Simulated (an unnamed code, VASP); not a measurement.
# SnGe in two plane-wave programs, part 3 of 3

Wanted: the spread between two codes on one cell, functional and k mesh. The cell is generated by rule, not measured, and may not be a known phase. The cell is taken from a series of runs on this material, whose earlier steps may have relaxed, scaled, displaced or heated it; both programs get it as it stands.

VASP 6.6.1 and the unnamed code.

So far: The starting structure; the unnamed code: zone-centre phonons, LDA; VASP: zone-centre phonons, LDA.

## Step 3: VASP: zone-centre phonons, LDA (continued)

Level of this step: LDA; plane waves and PAW (Ge_d, Sn_d); invented cell (VASP).

Numbers of over 12 decimals in the logs are rounded to 6 here.

From OUTCAR (step 3):

```text
ion  position               nearest neighbor table
   1  0.989  0.989  0.022-   2 2.51   2 2.51   6 2.62   6 2.62
   2  0.417  0.917  0.167-   3 2.51   1 2.51   3 2.51   1 2.51
   3  0.344  0.345  0.311-   2 2.51   2 2.51   4 2.62   4 2.62
   4  0.761  0.261  0.477-   3 2.62   3 2.62   5 2.75   5 2.75
   5  0.666  0.667  0.667-   6 2.75   4 2.75   6 2.75   4 2.75
   6  0.072  0.572  0.856-   1 2.62   1 2.62   5 2.75   5 2.75

  LATTYP: Found a base centered monoclinic cell.
 ALAT       =     6.0507641602
 B/A-ratio  =     1.0000901766
 C/A-ratio  =     1.5871453006
 COS(beta)  =    -0.3139614700

 Subroutine GETGRP returns: Found  2 space group operations
 (whereof  1 operations were pure point group operations)

The static configuration has the point symmetry C_1 .
 The point group associated with its full space group is C_2 .

 Found     57 irreducible k-points:

   k-points           NKPTS =     57   k-points in BZ     NKDIM =     57   number of bands    NBANDS=     52

   dimension x,y,z NGX =    32 NGY =   32 NGZ =   70
   dimension x,y,z NGXF=    64 NGYF=   64 NGZF=  140

   ENCUT  =  500.0 eV  36.75 Ry    6.06 a.u.   7.80  7.80 17.51*2*pi/ulx,y,z

   NELECT =      84.0000    total number of electrons

 k-points in reciprocal lattice and weights: Automatic mesh
   0.00000000  0.00000000  0.00000000       0.005
   0.12500000 -0.00000000  0.00000000       0.021
   0.25000000 -0.00000000  0.00000000       0.021
   0.37500000 -0.00000000  0.00000000       0.021
   0.50000000 -0.00000000  0.00000000       0.010
   0.12500000  0.12500000  0.00000000       0.010
   0.25000000  0.12500000  0.00000000       0.021
   0.37500000  0.12500000  0.00000000       0.021
   0.50000000  0.12500000  0.00000000       0.021
[...]
-0.12500000 -0.25000000  0.33333333       0.021
  -0.12500000 -0.12500000  0.33333333       0.010

 average (electrostatic) potential at core
       1 -74.8533       2 -74.9833       3 -74.8532       4-101.4449       5-101.3601
       6-101.4449

 Eigenvectors and eigenvalues of the dynamical matrix
 ----------------------------------------------------

   1 f  =    7.479002 THz    46.991953 2PiTHz  249.472638 cm-1    30.930651 meV
             X         Y         Z           dx          dy          dz
      4.278141  4.279064  0.199270    -0.008470   -0.005650   -0.501983
      2.139225  4.277372  1.517079     0.008001    0.008001    0.661998
      2.137532  2.138455  2.834888    -0.005650   -0.008470   -0.501983
      4.277464  2.136949  4.349300     0.003668    0.001015    0.163584
      4.275334  4.276909  6.075152    -0.000402   -0.000402   -0.062459
      2.136565  4.274973  7.802713     0.001015    0.003668    0.163584

   2 f  =    7.203123 THz    45.258555 2PiTHz  240.270310 cm-1    29.789708 meV
             X         Y         Z           dx          dy          dz
      4.278141  4.279064  0.199270     0.431778    0.264638   -0.008927
      2.139225  4.277372  1.517079    -0.454847   -0.454847    0.012909
      2.137532  2.138455  2.834888     0.264638    0.431778   -0.008927
      4.277464  2.136949  4.349300    -0.174028   -0.062386    0.004015
      4.275334  4.276909  6.075152     0.047817    0.047817   -0.003239
      2.136565  4.274973  7.802713    -0.062386   -0.174028    0.004015

   3 f  =    7.199870 THz    45.238116 2PiTHz  240.161805 cm-1    29.776255 meV
             X         Y         Z           dx          dy          dz
      4.278141  4.279064  0.199270     0.433139   -0.261391    0.000484
      2.139225  4.277372  1.517079    -0.456517    0.456517    0.000000
      2.137532  2.138455  2.834888     0.261391   -0.433139   -0.000484
      4.277464  2.136949  4.349300    -0.171872    0.062176    0.000362
      4.275334  4.276909  6.075152     0.047453   -0.047453   -0.000000
      2.136565  4.274973  7.802713    -0.062176    0.171872   -0.000362

   4 f  =    6.757863 THz    42.460908 2PiTHz  225.418057 cm-1    27.948265 meV
             X         Y         Z           dx          dy          dz
      4.278141  4.279064  0.199270     0.239932    0.503725    0.031360
      2.139225  4.277372  1.517079    -0.207840    0.207840    0.000000
      2.137532  2.138455  2.834888    -0.503725   -0.239932   -0.031360
      4.277464  2.136949  4.349300     0.378672   -0.015256    0.017992
      4.275334  4.276909  6.075152    -0.023757    0.023757   -0.000000
      2.136565  4.274973  7.802713     0.015256   -0.378672   -0.017992

   5 f  =    6.755342 THz    42.445063 2PiTHz  225.333941 cm-1    27.937835 meV
             X         Y         Z           dx          dy          dz
      4.278141  4.279064  0.199270     0.242582   -0.502690   -0.000060
      2.139225  4.277372  1.517079    -0.211051   -0.211051   -0.002317
      2.137532  2.138455  2.834888    -0.502690    0.242582   -0.000060
      4.277464  2.136949  4.349300     0.378520    0.012550    0.001230
      4.275334  4.276909  6.075152    -0.021796   -0.021796   -0.000917
      2.136565  4.274973  7.802713     0.012550    0.378520    0.001230

   6 f  =    6.617265 THz    41.577500 2PiTHz  220.728191 cm-1    27.366795 meV
             X         Y         Z           dx          dy          dz
      4.278141  4.279064  0.199270     0.012289    0.025170   -0.598803
      2.139225  4.277372  1.517079    -0.011280    0.011280    0.000000
      2.137532  2.138455  2.834888    -0.025170   -0.012289    0.598803
      4.277464  2.136949  4.349300     0.019849   -0.000149   -0.374336
      4.275334  4.276909  6.075152    -0.000984    0.000984   -0.000000
      2.136565  4.274973  7.802713     0.000149   -0.019849    0.374336

   7 f  =    6.170789 THz    38.772209 2PiTHz  205.835354 cm-1    25.520320 meV
             X         Y         Z           dx          dy          dz
      4.278141  4.279064  0.199270     0.001472   -0.000040    0.017374
      2.139225  4.277372  1.517079    -0.002023   -0.002023    0.323661
      2.137532  2.138455  2.834888    -0.000040    0.001472    0.017374
      4.277464  2.136949  4.349300     0.000929    0.002673   -0.474100
      4.275334  4.276909  6.075152    -0.003485   -0.003485    0.667118
      2.136565  4.274973  7.802713     0.002673    0.000929   -0.474100

   8 f  =    5.777698 THz    36.302345 2PiTHz  192.723248 cm-1    23.894627 meV
             X         Y         Z           dx          dy          dz
      4.278141  4.279064  0.199270     0.029694    0.048886   -0.000460
      2.139225  4.277372  1.517079    -0.052847   -0.052847   -0.001662
      2.137532  2.138455  2.834888     0.048886    0.029694   -0.000460
      4.277464  2.136949  4.349300    -0.028548    0.500539    0.003327
      4.275334  4.276909  6.075152    -0.492505   -0.492505   -0.003964
      2.136565  4.274973  7.802713     0.500539   -0.028548    0.003327

   9 f  =    5.776981 THz    36.297839 2PiTHz  192.699330 cm-1    23.891661 meV
             X         Y         Z           dx          dy          dz
      4.278141  4.279064  0.199270     0.028239   -0.051261    0.000124
      2.139225  4.277372  1.517079    -0.052165    0.052165    0.000000
      2.137532  2.138455  2.834888     0.051261   -0.028239   -0.000124
      4.277464  2.136949  4.349300    -0.029344   -0.500573   -0.001209
      4.275334  4.276909  6.075152    -0.492360    0.492360    0.000000
      2.136565  4.274973  7.802713     0.500573    0.029344    0.001209

  10 f  =    4.128269 THz    25.938678 2PiTHz  137.704227 cm-1    17.073141 meV
             X         Y         Z           dx          dy          dz
      4.278141  4.279064  0.199270    -0.000059    0.000685   -0.348900
      2.139225  4.277372  1.517079    -0.000721   -0.000721   -0.574401
      2.137532  2.138455  2.834888     0.000685   -0.000059   -0.348900
      4.277464  2.136949  4.349300    -0.001201   -0.000499    0.203605
      4.275334  4.276909  6.075152     0.000015    0.000015    0.586246
      2.136565  4.274973  7.802713    -0.000499   -0.001201    0.203605

  11 f  =    3.924466 THz    24.658149 2PiTHz  130.906106 cm-1    16.230281 meV
             X         Y         Z           dx          dy          dz
      4.278141  4.279064  0.199270     0.001017    0.000115    0.374761
      2.139225  4.277372  1.517079     0.001850   -0.001850   -0.000000
      2.137532  2.138455  2.834888    -0.000115   -0.001017   -0.374761
      4.277464  2.136949  4.349300    -0.002247    0.000717   -0.599619
      4.275334  4.276909  6.075152     0.000822   -0.000822    0.000000
      2.136565  4.274973  7.802713    -0.000717    0.002247    0.599619

  12 f  =    1.844832 THz    11.591423 2PiTHz   61.536979 cm-1     7.629610 meV
             X         Y         Z           dx          dy          dz
      4.278141  4.279064  0.199270    -0.414594   -0.217261    0.002058
      2.139225  4.277372  1.517079    -0.395641    0.395641   -0.000000
      2.137532  2.138455  2.834888     0.217261    0.414594   -0.002058
      4.277464  2.136949  4.349300     0.337206   -0.061360   -0.001903
      4.275334  4.276909  6.075152     0.083050   -0.083050   -0.000000
      2.136565  4.274973  7.802713     0.061360   -0.337206    0.001903

  13 f  =    1.830888 THz    11.503809 2PiTHz   61.071854 cm-1     7.571941 meV
             X         Y         Z           dx          dy          dz
      4.278141  4.279064  0.199270     0.414632   -0.218564   -0.000039
      2.139225  4.277372  1.517079     0.395509    0.395509    0.001067
      2.137532  2.138455  2.834888    -0.218564    0.414632   -0.000039
      4.277464  2.136949  4.349300    -0.338063   -0.058255    0.000223
      4.275334  4.276909  6.075152    -0.078750   -0.078750    0.000930
      2.136565  4.274973  7.802713    -0.058255   -0.338063    0.000223
    [... 43 further lines ...]
      4.275334  4.276909  6.075152    -0.309991    0.309991   -0.000000
      2.136565  4.274973  7.802713    -0.310252    0.326565    0.000033

 ELASTIC MODULI CONTR FROM IONIC RELAXATION (kBar)
 Direction    XX          YY          ZZ          XY          YZ          ZX
 --------------------------------------------------------------------------------
 XX        -219.2261    217.2587     -4.2794     -0.2754      2.6218      2.3782
 YY         217.2587   -219.2261     -4.2794      0.2392     -3.9632     -3.8921
 ZZ          -4.2794     -4.2794    -19.4593      0.0023      0.6611      0.8647
 XY          -0.2754      0.2392      0.0023     -0.0489     -2.1632     -1.6519
 YZ           2.6218     -3.9632      0.6611     -2.1632   -200.9291     -1.8926
 ZX           2.3782     -3.8921      0.8647     -1.6519     -1.8926   -259.5873
 --------------------------------------------------------------------------------
```

## Step 4: Differences

Known differences besides the potentials themselves: the two LDA forms differ slightly; the cutoff is 420 eV in the unnamed code and 500 eV in VASP; VASP's log shows a relativistic correction to its local exchange, the unnamed code's none. Total energies have different zeros and are not compared.

Zone-centre modes by rising frequency (cm⁻¹; imaginary ones negative):

```tsv
program	modes
unnamed code	0.0, 0.0, 0.0, 39.9, 39.9, 62.5, 62.5, 129.9, 137.1, 191.8, 191.8, 205.0, 219.4, 224.7, 224.7, 239.3, 239.4, 248.4
VASP	-1.3, -1.1, -0.4, 39.6, 40.3, 61.1, 61.5, 130.9, 137.7, 192.7, 192.7, 205.8, 220.7, 225.3, 225.4, 240.2, 240.3, 249.5
```

The two lists differ in the order or number of single and degenerate modes, so they aren't paired one by one; the r.m.s. figure in the results sets the two lists side by side in order.

## Step 5: What came out

| Item | Value |
| --- | --- |
| r.m.s. difference of the optical zone-centre modes, each program's sorted by frequency (zone-centre phonons, LDA) | 0.88 cm⁻¹ |

What this shows: The r.m.s. difference of the optical zone-centre modes, each program's sorted by frequency is 0.88 cm⁻¹ (zone-centre phonons, LDA). Such differences can come from data sets, numerical settings and the points named under the comparisons, not from the functional's error against experiment.

Measured cost of the runs behind these results (DFPT phonons, LDA, SnGe, 6 atoms, k-mesh 8×8×3), on shared hosts:

| program | cutoff | hardware | wall time |
| --- | --- | --- | --- |
| VASP | 500 eV | 2 MPI ranks of Intel Xeon 6975P-C (Granite Rapids) | not given |
| unnamed code | 420 eV | 8 threads of Arm Neoverse V1 | 2.8 min |

[Lines on the potential files, build, host, timing and source positions are cut from VASP's logs without a mark.]

[Logs are printed without paths, hosts, clocks, repeated set-up lines and the standing remarks that a program may print on its own settings, such as how far it seeks lower states.]

[Hosts, paths, dates, database ids (printed as entryN), source tags and the programs' standing remarks are cut or masked in the printed files.]

[VASP runs that did not converge can be left out without a line of their own.]
